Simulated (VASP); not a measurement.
These are HSE06 screened hybrid, VASP's PBE PAW potentials (set 64) (plane waves; VASP) values and carry that method's errors.

VASP input:

KPOINTS:
```
Automatic mesh
0
Gamma
1 1 1
0 0 0
```

INCAR:
```
! general
SYSTEM   = GeSi63
PREC     = Normal
ENCUT    = 400
LREAL    = Auto
LASPH    = .True.
ISYM     = 0
NELECT   = 255.0

! electronic loop
EDIFF    = 1E-5
NELM     = 50
NELMIN   = 4
ALGO     = Normal
LMAXMIX  = 4

! smearing
ISMEAR   = 0
SIGMA    = 0.05

! functional
GGA      = PE
LHFCALC  = .True.
AEXX     = 0.25
HFSCREEN = 0.2
PRECFOCK = Fast

! spin
ISPIN    = 2
MAGMOM   = 64*0.0156
NUPDOWN  = 1

! ions
ISIF     = 0

! output
LWAVE    = .False.
LCHARG   = .False.
LORBIT   = 10
```

**POSCAR**
```
GeSi63
1.0
 10.9370747004   0.0000000000   0.0000000000
  0.0000000000  10.9370747004   0.0000000000
  0.0000000000   0.0000000000  10.9370747004
Si Ge
63 1
Cart
  5.4674810333  10.9363781050   0.0010171578
  6.8362065501   1.3669475323   1.3688117020
  8.2022390616   2.7315973974   0.0010698056
  9.5726260906   4.1029964668   1.3683322633
  8.2019389603  10.9355366218   2.7344075103
  9.5738772066   1.3672382474   4.1026821779
 10.9360959460  10.9346134189  10.9350272527
  1.3685377567   1.3691455825   1.3687862394
  2.7347218954   2.7334700280   0.0007469158
  4.1040162724   4.1037967839   1.3707922345
  5.4672994418   5.4658158582  10.9369852275
  6.8363617154   6.8370259218   1.3680406568
  8.2019013236   8.2013454369  10.9358077923
  9.5704215427   9.5713126846   1.3690669044
  2.7349920970   0.0014655527   2.7348101412
  4.1047310803   1.3719994065   4.1044001845
  5.4701890978   2.7309654314   2.7311619072
  6.8608559406   4.0847859104   4.0852748512
  8.2078422201   5.4691664540   2.7290705350
  9.5712305603   6.8384906553   4.1045165660
  5.4677914690  10.9355316356   5.4665476655
  6.8357752104   1.3688550566   6.8364035115
  8.2083300431   2.7274570037   5.4686077521
  9.5727500798   4.1026217407   6.8375094696
  8.2012933283  10.9361579482   8.2011424645
  9.5706405445   1.3690366240   9.5708146846
 10.9347330694   5.4661333735   0.0018590949
  1.3654027033   6.8369547411   1.3674524281
  2.7324888270   8.2025666455   0.0011725496
  4.1024607229   9.5761199982   1.3676771314
  0.0005055007   2.7337849239   2.7338922702
  1.3697913850   4.1041088854   4.1033257198
  2.7292589841   5.4680743740   2.7286501467
  4.0793092107   6.8642847813   4.0806977040
  5.4693642138   8.2085358701   2.7271209413
  6.8376516308   9.5710588209   4.1046511609
 10.9341606864  10.9344953302   5.4672340709
  1.3650225011   1.3650608410   6.8367224158
  2.7277918532   2.7280914055   5.4695638253
  4.0721898893   4.0795601805   6.8709706250
  6.8612704229   6.8608055131   6.8689457349
  8.2057845757   8.2048376547   5.4705480636
  9.5719372539   9.5740457634   6.8372201150
  2.7337825538  10.9360700743   8.2017492053
  4.1024599092   1.3659659320   9.5754973363
  5.4678497921   2.7261378077   8.2097220287
  6.8371160619   4.1017245353   9.5738477509
  8.2106058898   5.4642149527   8.2115767061
  9.5755481040   6.8380260899   9.5757530560
 10.9363546100   8.2019215408   2.7340804655
  1.3659902627   9.5766741207   4.1026781542
 10.9362619412   5.4664530227   5.4664493609
  1.3664323272   6.8381522721   6.8361146961
  2.7264314463   8.2093062186   5.4680297124
  4.1028325758   9.5724965541   6.8370647298
  0.0003677515   2.7323631797   8.2021712615
  1.3635856976   4.1023211276   9.5783076690
  2.7216252746   5.4712803073   8.2142096537
  4.1019883966   6.8390962685   9.5754114923
  5.4666297548   8.2091534222   8.2108369355
  6.8375689224   9.5768255379   9.5757508435
 10.9354088636   8.2021441343   8.2010623198
  1.3688098055   9.5712582388   9.5704583886
  5.4618700460   5.4682048413   5.4760987001
```

POTCAR, in this order: Si Ge (PBE.64 set). Program: vasp_gam. Read from the step before: WAVECAR.

The run wrote:

OSZICAR:
```
       N       E                     dE             d eps       ncg     rms          rms(c)
DAV:   1    -0.401248889672E+03   -0.40125E+03   -0.12779E+01   640   0.816E+00    0.194E+01
DAV:   2    -0.401370899615E+03   -0.12201E+00   -0.30714E-01   704   0.121E+00    0.126E+01
DAV:   3    -0.401357826852E+03    0.13073E-01   -0.15667E-02   696   0.236E-01    0.752E+00
DAV:   4    -0.401351428396E+03    0.63985E-02   -0.28660E-03   704   0.108E-01    0.434E+00
DAV:   5    -0.401349233178E+03    0.21952E-02   -0.84555E-04   696   0.593E-02    0.248E+00
DAV:   6    -0.401348489390E+03    0.74379E-03   -0.25068E-04   704   0.324E-02    0.142E+00
DAV:   7    -0.401348246321E+03    0.24307E-03   -0.80378E-05   680   0.182E-02    0.807E-01
DAV:   8    -0.401348165613E+03    0.80708E-04   -0.28489E-05   448   0.110E-02    0.461E-01
DAV:   9    -0.401348144346E+03    0.21268E-04   -0.12781E-05   344   0.748E-03    0.262E-01
DAV:  10    -0.401348140464E+03    0.38815E-05   -0.50857E-06   352   0.455E-03
   1 F= -.40134814E+03 E0= -.40134812E+03  d E =-.440085E-04  mag=     1.0000
```

File OUTCAR:
```
------------------------ aborting loop because EDIFF is reached ----------------------------------------
  volume of cell :     1308.29
      direct lattice vectors                 reciprocal lattice vectors
    10.937074700  0.000000000  0.000000000     0.091432127  0.000000000  0.000000000
     0.000000000 10.937074700  0.000000000     0.000000000  0.091432127  0.000000000
     0.000000000  0.000000000 10.937074700     0.000000000  0.000000000  0.091432127
 POSITION                                       TOTAL-FORCE (eV/Angst)
 -----------------------------------------------------------------------------------
      5.46748     10.93638      0.00102        -0.084220     -0.070300     -0.066815
      6.83621      1.36695      1.36881         0.082302      0.075355      0.069929
      8.20224      2.73160      0.00107        -0.068316     -0.070192     -0.076572
      9.57263      4.10300      1.36833         0.068472      0.071130      0.070446
      8.20194     10.93554      2.73441        -0.063564     -0.074256     -0.072766
      9.57388      1.36724      4.10268         0.071788      0.069356      0.072968
     10.93610     10.93461     10.93503        -0.072316     -0.067944     -0.067368
      1.36854      1.36915      1.36879         0.071746      0.070301      0.067968
      2.73472      2.73347      0.00075        -0.077306     -0.076548     -0.065157
      4.10402      4.10380      1.37079         0.064849      0.067711      0.063350
      5.46730      5.46582     10.93699        -0.064759     -0.063892     -0.069957
      6.83636      6.83703      1.36804         0.071923      0.069810      0.067891
      8.20190      8.20135     10.93581        -0.069572     -0.067547     -0.061841
      9.57042      9.57131      1.36907         0.074959      0.071620      0.067654
      2.73499      0.00147      2.73481        -0.080055     -0.068787     -0.073736
      4.10473      1.37200      4.10440         0.066242      0.064787      0.074125
      5.47019      2.73097      2.73116        -0.077937     -0.079854     -0.076769
      6.86086      4.08479      4.08527         0.012135      0.123861      0.126223
      8.20784      5.46917      2.72907        -0.078508     -0.082561     -0.066290
      9.57123      6.83849      4.10452         0.073498      0.064559      0.065099
      5.46779     10.93553      5.46655        -0.065927     -0.072207     -0.062714
      6.83578      1.36886      6.83640         0.069922      0.070711      0.068087
      8.20833      2.72746      5.46861        -0.074706     -0.067242     -0.078219
      9.57275      4.10262      6.83751         0.070459      0.071346      0.066649
      8.20129     10.93616      8.20114        -0.068978     -0.061454     -0.062545
      9.57064      1.36904      9.57081         0.073351      0.069432      0.072665
     10.93473      5.46613      0.00186        -0.074544     -0.079722     -0.066392
      1.36540      6.83695      1.36745         0.075455      0.084752      0.072454
      2.73249      8.20257      0.00117        -0.069614     -0.066227     -0.070365
      4.10246      9.57612      1.36768         0.068709      0.072719      0.068741
      0.00051      2.73378      2.73389        -0.071901     -0.078344     -0.071965
      1.36979      4.10411      4.10333         0.067108      0.065267      0.069866
      2.72926      5.46807      2.72865        -0.071109     -0.074087     -0.065756
      4.07931      6.86428      4.08070         0.134332      0.019416      0.132646
      5.46936      8.20854      2.72712        -0.086572     -0.076446     -0.063728
      6.83765      9.57106      4.10465         0.065206      0.074066      0.061415
     10.93416     10.93450      5.46723        -0.070549     -0.065142     -0.079742
      1.36502      1.36506      6.83672         0.075971      0.078093      0.077694
      2.72779      2.72809      5.46956        -0.075374     -0.076239     -0.075552
      4.07219      4.07956      6.87097         0.149319      0.142497     -0.000738
      6.86127      6.86081      6.86895         0.023494      0.030319      0.012421
      8.20578      8.20484      5.47055        -0.071840     -0.071258     -0.074488
      9.57194      9.57405      6.83722         0.078191      0.077329      0.083661
      2.73378     10.93607      8.20175        -0.072473     -0.075056     -0.064042
      4.10246      1.36597      9.57550         0.073038      0.070959      0.076196
      5.46785      2.72614      8.20972        -0.081575     -0.078710     -0.060610
      6.83712      4.10172      9.57385         0.067305      0.070972      0.066575
      8.21061      5.46421      8.21158        -0.077588     -0.056718     -0.076829
      9.57555      6.83803      9.57575         0.074910      0.081445      0.074855
     10.93635      8.20192      2.73408        -0.072254     -0.063333     -0.070085
      1.36599      9.57667      4.10268         0.067640      0.073871      0.068679
     10.93626      5.46645      5.46645        -0.069595     -0.066654     -0.062084
      1.36643      6.83815      6.83611         0.070566      0.066300      0.071106
      2.72643      8.20931      5.46803        -0.073891     -0.069071     -0.079146
      4.10283      9.57250      6.83706         0.071760      0.071423      0.067583
      0.00037      2.73236      8.20217        -0.078886     -0.071407     -0.063547
      1.36359      4.10232      9.57831         0.072511      0.075072      0.070509
      2.72163      5.47128      8.21421        -0.064118     -0.090299     -0.074462
      4.10199      6.83910      9.57541         0.070973      0.063157      0.069322
      5.46663      8.20915      8.21084        -0.063686     -0.075382     -0.070472
      6.83757      9.57683      9.57575         0.076625      0.070501      0.077785
     10.93541      8.20214      8.20106        -0.063705     -0.073126     -0.063438
      1.36881      9.57126      9.57046         0.068616      0.070161      0.071547
      5.46187      5.46820      5.47610        -0.067938     -0.088296     -0.091923
 -----------------------------------------------------------------------------------
    total drift:                               -0.043556     -0.040392     -0.001204
  FREE ENERGIE OF THE ION-ELECTRON SYSTEM (eV)
  ---------------------------------------------------
  free  energy   TOTEN  =      -401.3481404641 eV

  energy  without entropy=     -401.3480964556  energy(sigma->0) =     -401.34811846

  exchange ACFDT corr.  =         0.00000000  see jH, gK, PRB 81, 115126

 total charge

# of ion       s       p       d       tot
------------------------------------------
    1        0.748   0.963   0.000   1.711
    2        0.748   0.961   0.000   1.709
    3        0.748   0.959   0.000   1.707
    4        0.748   0.961   0.000   1.709
    5        0.748   0.959   0.000   1.707
    6        0.748   0.961   0.000   1.709
    7        0.748   0.959   0.000   1.707
    8        0.748   0.959   0.000   1.707
    9        0.748   0.959   0.000   1.707
   10        0.748   0.960   0.000   1.708
   11        0.748   0.960   0.000   1.708
   12        0.748   0.959   0.000   1.707
   13        0.748   0.959   0.000   1.707
   14        0.748   0.959   0.000   1.707
   15        0.748   0.959   0.000   1.707
   16        0.748   0.959   0.000   1.707
   17        0.748   0.961   0.000   1.709
   18        0.750   0.952   0.000   1.703
   19        0.748   0.961   0.000   1.710
   20        0.748   0.959   0.000   1.707
   21        0.748   0.960   0.000   1.708
   22        0.748   0.959   0.000   1.707
   23        0.748   0.961   0.000   1.710
   24        0.748   0.959   0.000   1.707
...
```
(Selected blocks of OUTCAR.)

The cell is charged, with a uniform compensating background. The supercell is sampled at Γ alone, which is coarse: total energies, pressure and levels can be off, energies of defects by several tenths of an eV.

The cell is a supercell with a defect, built from Si (diamond): Ge_Si, charge +1. Ge has as many valence electrons as Si, and the missing electron leaves a hole in the valence band that spreads over the whole cell (site moments of about 0.007 μB on each Si, 0.015 μB on Ge), not a charge state bound to the defect. The cell's shape comes from a PBE relaxation.
